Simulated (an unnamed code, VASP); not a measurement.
# Sn2C: VASP beside the unnamed code, part 2 of 2

Wanted: the spread between two codes on one cell, functional and k mesh. The cell is generated by rule, not measured, and may not be a known phase. The cell is taken from a series of runs on this material, whose earlier steps may have relaxed, scaled, displaced or heated it; both programs get it as it stands.

VASP 6.6.1 and the unnamed code.

So far. Step 2 (VASP: single point, PBEsol, pair 1): The run ends at a pressure of -0.07 GPa, with forces up to 0.24 eV/Å. Step 3 (unnamed code: single point, PBEsol, pair 1): The run ends at a pressure of -0.09 GPa, with forces up to 0.24 eV/Å.

**5. VASP: single point, PBEsol, pair 2**

Level of this step: PBEsol; plane waves and PAW (C, Sn_d); invented cell (VASP).

With cell and atoms fixed, the geometry can't cause a difference; cores, projectors, grids and the points listed under the comparison can.

File INCAR:

```
SYSTEM = Sn2C
PREC = Accurate
ENCUT = 600
EDIFF = 1E-06
NELM = 120
ISMEAR = 1
SIGMA = 0.2
LREAL = .FALSE.
ALGO = Normal
GGA = PS
NBANDS = 79
LORBIT = 11
LWAVE = .FALSE.
LCHARG = .FALSE.
ISIF = 2
LASPH = .TRUE.
GGA_COMPAT = .FALSE.
KPAR = 2
```

File POSCAR:

```
Sn2C
1.0
    0.0000000000     -3.1280718686     -3.1280718686
    6.2561437372      3.1280718686     -3.1280718686
    3.1280718686     -6.2561437372      3.1280718686
C Sn
4 8
Direct
    0.7538518240      0.7654820309      0.4922963520
    0.4961481760      0.4845179691      0.0077036480
    0.2461481760      0.2345179691      0.5077036480
    0.0038518240      0.0154820309      0.9922963520
    0.1874901152      0.9373066456      0.6250197697
    0.9374987239      0.6874496987      0.1250025522
    0.6875098848      0.4376933544      0.6249802303
    0.4375012761      0.1875503013      0.1249974478
    0.0625098849      0.3126933544      0.8749802303
    0.8124987239      0.0624496987      0.3750025522
    0.5624901152      0.8123066456      0.8750197697
    0.3125012761      0.5625503013      0.3749974478
```

File KPOINTS:

```
Automatic mesh
0
Gamma
8 6 8
0 0 0
```

PAW data sets: C and Sn_d (PBE family, release 64).

Started as:

```console
> mpirun -np 2 vasp_std
```

Numbers of over 12 decimals in the logs are rounded to 6 here.

Output:

```text
[banner, memory and clock lines left out]
running    2 mpi-ranks, on    1 nodes
[...]
[... a notice as in an earlier step ...]

 LDA part: xc-table for (Slater+PW92), standard interpolation
 POSCAR, INCAR and KPOINTS ok, starting setup
[...]
entering main loop
       N       E                     dE             d eps       ncg     rms          rms(c)
DAV:   1     0.170747157331E+04    0.17075E+04   -0.62872E+04 19536   0.274E+03
DAV:   2     0.288480438053E+03   -0.14190E+04   -0.13790E+04 18012   0.798E+02
DAV:   3    -0.244869776352E+02   -0.31297E+03   -0.29769E+03 19218   0.263E+02
DAV:   4    -0.583568585640E+02   -0.33870E+02   -0.31921E+02 21937   0.805E+01
[...]
DAV:  13    -0.565649743815E+02    0.19263E-04   -0.76082E-05 23416   0.500E-02    0.669E-03
DAV:  14    -0.565649729082E+02    0.14733E-05   -0.13905E-05 20879   0.208E-02    0.302E-03
DAV:  15    -0.565649725003E+02    0.40794E-06   -0.15051E-06 12843   0.102E-02
   1 F= -.56564973E+02 E0= -.56567829E+02  d E =0.857009E-02
```

Hardware: 2 MPI ranks of AMD EPYC 7R43 (Zen 3), shared host.

From OUTCAR (step 5):

```text
  Total       -0.4669300     -0.2896766     -0.2896766      0.2375348     -0.0494041     -0.2375348
  in kB       -3.0552180     -1.8954127     -1.8954127      1.5542388     -0.3232609     -1.5542388
  external PRESSURE =      -2.2820145 kB  Pullay stress =       0.0000000 kB

 POSITION                                       TOTAL-FORCE (eV/Angst)
 -----------------------------------------------------------------------------------
      6.32890     -3.04350     -3.21265         0.185299      0.219949     -0.219949
      3.05531     -0.08458     -3.04350        -0.185299     -0.219949      0.219949
      3.05531     -3.21265      0.08458        -0.206955     -0.226962      0.226962
      3.20083     -6.17157      3.04350         0.206955      0.226962     -0.226962
      7.81903     -1.56473     -1.56334        -0.034053     -0.028930      0.028930
      4.69180     -1.56421     -4.69194        -0.033107     -0.013843      0.013843
      4.69326     -4.69141     -1.56473         0.033014      0.024666     -0.024666
      1.56434     -1.56387     -1.56421        -0.042177     -0.019663      0.019663
      4.69326     -4.69141      1.56334         0.034053      0.028930     -0.028930
      1.56373     -4.69228     -1.56387         0.042177      0.019663     -0.019663
      7.81903     -4.69281     -1.56334        -0.033014     -0.024666      0.024666
      4.69241     -1.56387     -1.56421         0.033107      0.013843     -0.013843
 -----------------------------------------------------------------------------------
    total drift:                                0.000000      0.000000      0.000000

  FREE ENERGIE OF THE ION-ELECTRON SYSTEM (eV)
  ---------------------------------------------------
  free  energy   TOTEN  =       -56.5649725003 eV

  energy  without entropy=      -56.5735425883  energy(sigma->0) =      -56.56782920

[... 2 parts as in an earlier step ...]

[... 1 further part left out ...]
[key lines of the parts left out:]
E-fermi :   8.0224
```

The run ends at a pressure of -0.23 GPa, with forces up to 0.38 eV/Å.

**6. The unnamed code: single point, PBEsol, pair 2**

The same cell, functional, mesh and smearing now go to the unnamed code, which takes its cutoff from its data sets.

The cell is taken from a series of runs on this material, whose earlier steps may have relaxed, scaled, displaced or heated it; both programs get it as it stands.

File input.yaml:

```yaml
crystal:
  lattice:
    - [0.0, -3.1280718686, -3.1280718686]
    - [6.2561437372, 3.1280718686, -3.1280718686]
    - [3.1280718686, -6.2561437372, 3.1280718686]
  atoms:
    - { symbol: C, position: [0.753851824, 0.7654820309, 0.492296352] }
    - { symbol: C, position: [0.496148176, 0.4845179691, 0.007703648] }
    - { symbol: C, position: [0.246148176, 0.2345179691, 0.507703648] }
    - { symbol: C, position: [0.003851824, 0.0154820309, -0.007703648] }
    - { symbol: Sn, position: [0.1874901151, 0.9373066456, 0.6250197697] }
    - { symbol: Sn, position: [0.9374987239, 0.6874496987, 0.1250025522] }
    - { symbol: Sn, position: [0.6875098849, 0.4376933544, 0.6249802303] }
    - { symbol: Sn, position: [0.4375012761, 0.1875503013, 0.1249974478] }
    - { symbol: Sn, position: [0.0625098849, 0.3126933544, 0.8749802303] }
    - { symbol: Sn, position: [0.8124987239, 0.0624496987, 0.3750025522] }
    - { symbol: Sn, position: [0.5624901151, 0.8123066456, 0.8750197697] }
    - { symbol: Sn, position: [0.3125012761, 0.5625503013, 0.3749974478] }
kpoints:
  mp_grid: { grid: [8, 6, 8] }
hamiltonian:
  xc: pbesol
scf:
  occupations: { method: methfessel_paxton, width: 0.2 }
output:
  forces: true
  stress: true
  eigenvalues: true
```

Started as:

```console
> dft run input.yaml --threads 4 --pin off --max-ram 7168MiB --backend cpu --events-out ev --progress --plain --runs-dir out
```

Output:

```text
[...]
Crystal: 12 atoms, lattice volume = 244.861 Å³
Basis set: ecut = 420 eV, 4831 PW (Γ), exchange–correlation on 60×108×108 points (8 copies of the dense FFT grid, shifted against one another)
Bands: 77, of which v1, the nominal top of the filled ones, is band 64 counted from 1 (63 counted from 0)
Symmetry: 4 space group operations
[...]
k-points: 114 of 384
[...]
k-point 0: bands = [... 60 lower, 9.0789, 9.8922, 10.1050, 10.1647, 10.3753, 10.6091, 11.1021, 11.1639, ... 9 higher]
  k-point 1: bands = [... 60 lower, 9.1157, 9.7293, 10.1510, 10.2880, 10.3880, 10.8293, 11.0924, 11.1176, ... 9 higher]
  k-point 2: bands = [... 60 lower, 9.0508, 9.4492, 10.2620, 10.5139, 10.5620, 11.0722, 11.1475, 11.5036, ... 9 higher]
  k-point 113: bands = [... 60 lower, 9.0086, 9.1205, 10.2392, 10.3687, 11.5041, 11.7333, 12.1929, 12.3872, ... 9 higher]
[key lines of the parts left out:]
SCF converged after 8 iterations
Free energy (F): -48568.868593 eV
Fermi energy:    10.813340 eV
P = ⅓ Tr σ = -0.2521 GPa (-2.521 kbar)
```

Run time: 29 s. Hardware: 4 threads of Arm Neoverse V2, shared host; peak memory 1.7 GiB.

The run ends at a pressure of -0.25 GPa, with forces up to 0.39 eV/Å.

**7. Side by side**

Both answers:

```
      quantity  unnamed  VASP  difference
pressure (GPa)   -0.25  -0.23       -0.02
```

Forces on 7 of the 12 atoms, those with the largest forces and the largest differences (eV/Å; atoms numbered as in POSCAR):

```
atom        unnamed x, y, z           VASP x, y, z
  C1   0.188, 0.223, -0.223   0.185, 0.220, -0.220
  C2  -0.188, -0.223, 0.223  -0.185, -0.220, 0.220
  C3  -0.209, -0.230, 0.230  -0.207, -0.227, 0.227
  C4   0.209, 0.230, -0.230   0.207, 0.227, -0.227
 Sn5  -0.033, -0.028, 0.028  -0.034, -0.029, 0.029
 Sn9   0.033, 0.028, -0.028   0.034, 0.029, -0.029
Sn10   0.042, 0.017, -0.017   0.042, 0.020, -0.020
```

The forces differ by 2.1 meV/Å r.m.s., which is 1.7 % of the r.m.s. force of 0.126 eV/Å (both taken over all components).

**8. VASP: single point, PBEsol, pair 3**

A single point takes one fixed geometry, so differences don't come from the geometry; what else differs is listed under the comparison.

INCAR is that of step 5.

File POSCAR:

```
Sn2C
1.0
    0.0000000000     -3.1280718686     -3.1280718686
    6.2561437372      3.1280718686     -3.1280718686
    3.1280718686     -6.2561437372      3.1280718686
C Sn
4 8
Direct
    0.7560528663      0.7743289057      0.4878942676
    0.4939471338      0.4756710943      0.0121057326
    0.2439471338      0.2256710943      0.5121057326
    0.0060528662      0.0243289057      0.9878942676
    0.1874844667      0.9371961574      0.6250310668
    0.9374979947      0.6874209552      0.1250040107
    0.6875155334      0.4378038426      0.6249689334
    0.4375020053      0.1875790448      0.1249959895
    0.0625155333      0.3128038426      0.8749689334
    0.8124979947      0.0624209552      0.3750040107
    0.5624844666      0.8121961574      0.8750310668
    0.3125020053      0.5625790448      0.3749959895
```

KPOINTS is that of step 5.

Started as:

```console
> mpirun -np 2 vasp_std
```

Output:

```text
[... set-up lines as in an earlier step ...]
 entering main loop
       N       E                     dE             d eps       ncg     rms          rms(c)
DAV:   1     0.170699505384E+04    0.17070E+04   -0.62724E+04 19527   0.273E+03
DAV:   2     0.287987265288E+03   -0.14190E+04   -0.13787E+04 18012   0.797E+02
DAV:   3    -0.247861273395E+02   -0.31277E+03   -0.29748E+03 19209   0.263E+02
DAV:   4    -0.586878622690E+02   -0.33902E+02   -0.31955E+02 22000   0.807E+01
[...]
DAV:  13    -0.567018800040E+02    0.12339E-04   -0.37839E-05 19624   0.536E-02    0.157E-02
DAV:  14    -0.567018745192E+02    0.54849E-05   -0.41120E-05 21754   0.263E-02    0.376E-03
DAV:  15    -0.567018745841E+02   -0.64963E-07   -0.53109E-06 15176   0.869E-03
   1 F= -.56701875E+02 E0= -.56705499E+02  d E =0.108741E-01
```

Parts of OUTCAR (step 8):

```text
  Total       -0.6683745     -0.7913210     -0.7913210      0.5895811     -0.3959466     -0.5895810
  in kB       -4.3733107     -5.1777746     -5.1777746      3.8577494     -2.5907590     -3.8577483
  external PRESSURE =      -4.9096200 kB  Pullay stress =       0.0000000 kB

 POSITION                                       TOTAL-FORCE (eV/Angst)
 -----------------------------------------------------------------------------------
      6.37048     -2.99517     -3.26098         0.218471      0.280582     -0.280582
      3.01373     -0.13290     -2.99517        -0.218471     -0.280582      0.280582
      3.01373     -3.26098      0.13290        -0.249179     -0.280272      0.280272
      3.24241     -6.12324      2.99517         0.249179      0.280272     -0.280272
      7.81838     -1.56513     -1.56294        -0.066008     -0.067395      0.067395
      4.69163     -1.56430     -4.69184        -0.054482     -0.020133      0.020133
      4.69391     -4.69101     -1.56513         0.041658      0.034783     -0.034783
      1.56452     -1.56377     -1.56430        -0.117953     -0.064793      0.064793
      4.69391     -4.69101      1.56294         0.066008      0.067395     -0.067395
      1.56355     -4.69237     -1.56377         0.117953      0.064793     -0.064793
      7.81838     -4.69320     -1.56294        -0.041658     -0.034783      0.034783
      4.69259     -1.56377     -1.56430         0.054482      0.020133     -0.020133
 -----------------------------------------------------------------------------------
    total drift:                               -0.000000      0.000001      0.000000

  FREE ENERGIE OF THE ION-ELECTRON SYSTEM (eV)
  ---------------------------------------------------
  free  energy   TOTEN  =       -56.7018745841 eV

  energy  without entropy=      -56.7127486365  energy(sigma->0) =      -56.70549927

[... 2 parts as in an earlier step ...]

[... 1 further part left out ...]
[key lines of the parts left out:]
E-fermi :   7.9789
```

The run ends at a pressure of -0.49 GPa, with forces up to 0.47 eV/Å.

**9. The unnamed code: single point, PBEsol, pair 3**

The same cell, functional, mesh and smearing now go to the unnamed code, which takes its cutoff from its data sets.

The cell is taken from a series of runs on this material, whose earlier steps may have relaxed, scaled, displaced or heated it; both programs get it as it stands.

File input.yaml:

```yaml
crystal:
  lattice:
    - [0.0, -3.1280718686, -3.1280718686]
    - [6.2561437372, 3.1280718686, -3.1280718686]
    - [3.1280718686, -6.2561437372, 3.1280718686]
  atoms:
    - { symbol: C, position: [0.7560528663, 0.7743289057, 0.4878942675] }
    - { symbol: C, position: [0.4939471337, 0.4756710943, 0.0121057325] }
    - { symbol: C, position: [0.2439471337, 0.2256710943, 0.5121057325] }
    - { symbol: C, position: [0.0060528663, 0.0243289057, -0.0121057325] }
    - { symbol: Sn, position: [0.1874844667, 0.9371961574, 0.6250310667] }
    - { symbol: Sn, position: [0.9374979947, 0.6874209552, 0.1250040106] }
    - { symbol: Sn, position: [0.6875155333, 0.4378038426, 0.6249689333] }
    - { symbol: Sn, position: [0.4375020053, 0.1875790448, 0.1249959894] }
    - { symbol: Sn, position: [0.0625155333, 0.3128038426, 0.8749689333] }
    - { symbol: Sn, position: [0.8124979947, 0.0624209552, 0.3750040106] }
    - { symbol: Sn, position: [0.5624844667, 0.8121961574, 0.8750310667] }
    - { symbol: Sn, position: [0.3125020053, 0.5625790448, 0.3749959894] }
kpoints:
  mp_grid: { grid: [8, 6, 8] }
hamiltonian:
  xc: pbesol
scf:
  occupations: { method: methfessel_paxton, width: 0.2 }
output:
  forces: true
  stress: true
  eigenvalues: true
```

Started as:

```console
> dft run input.yaml --threads 4 --pin off --max-ram 7168MiB --backend cpu --events-out ev --progress --plain --runs-dir out
```

Output:

```text
[...]
Crystal: 12 atoms, lattice volume = 244.861 Å³
Basis set: ecut = 420 eV, 4831 PW (Γ), exchange–correlation on 60×108×108 points (8 copies of the dense FFT grid, shifted against one another)
Bands: 77, of which v1, the nominal top of the filled ones, is band 64 counted from 1 (63 counted from 0)
Symmetry: 4 space group operations
[...]
k-points: 114 of 384
[...]
k-point 0: bands = [... 60 lower, 9.2172, 9.6618, 10.0087, 10.1465, 10.3040, 10.6902, 11.0332, 11.1796, ... 9 higher]
  k-point 1: bands = [... 60 lower, 9.2170, 9.6741, 10.0307, 10.2703, 10.3687, 10.7616, 11.0502, 11.0547, ... 9 higher]
  k-point 2: bands = [... 60 lower, 9.1176, 9.5085, 10.1681, 10.4659, 10.5435, 10.9350, 11.0856, 11.5102, ... 9 higher]
  k-point 113: bands = [... 60 lower, 9.0298, 9.1805, 10.1958, 10.3641, 11.3266, 11.6532, 12.1191, 12.4758, ... 9 higher]
[key lines of the parts left out:]
SCF converged after 8 iterations
Free energy (F): -48569.007492 eV
Fermi energy:    10.769344 eV
P = ⅓ Tr σ = -0.5124 GPa (-5.124 kbar)
```

Run time: 30 s. Hardware: 4 threads of Arm Neoverse V2, shared host; peak memory 1.7 GiB.

The run ends at a pressure of -0.51 GPa, with forces up to 0.48 eV/Å.

**10. Side by side**

Compared:

```
      quantity  unnamed  VASP  difference
pressure (GPa)   -0.51  -0.49       -0.02
```

Forces on 7 of the 12 atoms, those with the largest forces and the largest differences (eV/Å; atoms numbered as in POSCAR):

```
atom        unnamed x, y, z           VASP x, y, z
  C1   0.222, 0.285, -0.285   0.218, 0.281, -0.281
  C2  -0.222, -0.285, 0.285  -0.218, -0.281, 0.281
  C3  -0.252, -0.285, 0.285  -0.249, -0.280, 0.280
  C4   0.252, 0.285, -0.285   0.249, 0.280, -0.280
 Sn8  -0.118, -0.061, 0.061  -0.118, -0.065, 0.065
 Sn9   0.064, 0.066, -0.066   0.066, 0.067, -0.067
Sn10   0.118, 0.061, -0.061   0.118, 0.065, -0.065
```

The forces differ by 3.0 meV/Å r.m.s., which is 1.9 % of the r.m.s. force of 0.161 eV/Å (both taken over all components).

**11. Summary of results**

```yaml
r_m_s_force_difference_single_point_pbesol_pair_1: 1.2 meV/Å
r_m_s_force_difference_single_point_pbesol_pair_2: 2.1 meV/Å
r_m_s_force_difference_single_point_pbesol_pair_3: 3.0 meV/Å
```

The r.m.s. force difference is 3.0 meV/Å (single point, PBEsol, pair 3), within the 12 meV/Å picked in this series as the mark of a large difference. Such differences can come from data sets, numerical settings and the points named under the comparisons, not from the functional's error against experiment.

[Lines on the potential files, build, host, timing and source positions are cut from VASP's logs without a mark.]

[Logs are printed without paths, hosts, clocks, repeated set-up lines and the standing remarks that a program may print on its own settings, such as how far it seeks lower states.]

[Hosts, paths, dates, database ids (printed as entryN), source tags and the programs' standing remarks are cut or masked in the printed files.]

[VASP runs that did not converge can be left out without a line of their own.]
